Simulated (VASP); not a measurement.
Calculation: LDA (Ceperley-Alder, Perdew-Zunger), VASP's LDA PAW potentials (set 64) (plane waves; VASP).

A VASP calculation is set up with these files.

### INCAR
```
# general
SYSTEM =Ge
PREC   =Accurate
ENCUT  =400
LREAL  =.FALSE.
LASPH  =.TRUE.

# electronic loop
EDIFF  =1E-6
NELM   =100
ALGO   =Normal
LMAXMIX=4

# smearing
ISMEAR =0
SIGMA  =0.05

# ions
IBRION =2
NSW    =60
ISIF   =3
EDIFFG =-0.02

# output
LWAVE  =.FALSE.
LCHARG =.FALSE.
```

File KPOINTS:
```
Automatic
0
G
 5 5 4
```

### POSCAR
```
Ge
1
    4.0427926247     0.0000000000     0.0000000000
    0.0000000000     4.0427926247     0.0000000000
    0.0000000000     0.0000000000     5.4693998782
Ge
4
Direct
  0.0000000000   0.0000000000   0.0000000000
  0.5000000000   0.0000000000   0.2500000000
  0.5000000000   0.5000000000   0.5000000000
  0.0000000000   0.5000000000   0.7500000000
```

POTCAR, in this order: Ge_d (LDA.64 set). Program: vasp_std.

Task: Predict the energy per atom (σ→0), volume per atom.

Result: 
```json
{
 "energy per atom (σ→0)": "-5.178 eV/atom",
 "volume_per_atom": "22.18 Å³/atom"
}
```

OSZICAR:
```
...
       N       E                     dE             d eps       ncg     rms          rms(c)
DAV:   1    -0.207184045286E+02   -0.45381E-02   -0.66492E-02  1552   0.372E+00    0.409E-01
DAV:   2    -0.207152813095E+02    0.31232E-02   -0.74631E-03  1441   0.140E+00    0.218E-01
DAV:   3    -0.207140597742E+02    0.12215E-02   -0.22399E-03  1580   0.696E-01    0.484E-02
DAV:   4    -0.207140127918E+02    0.46982E-04   -0.43741E-04  1341   0.283E-01    0.198E-02
DAV:   5    -0.207140105731E+02    0.22187E-05   -0.18839E-05  1429   0.442E-02    0.876E-03
DAV:   6    -0.207140105003E+02    0.72763E-07   -0.29464E-06   978   0.263E-02
   6 F= -.20714011E+02 E0= -.20713742E+02  d E =-.967340E-03
```

The compound is Ge in the diamond structure, in a four-atom tetragonal cell that starts strained along c. This run relaxes it to a = 3.993 Å and c = 5.565 Å, short of the cubic c/a = √2. The coarse 5×5×4 mesh doesn't keep the cubic symmetry, so this leftover distortion is an artefact, and the energy and volume hold for this mesh only. Symmetry was kept, so distortions that lower it aren't found. The start is the result of an earlier pass.
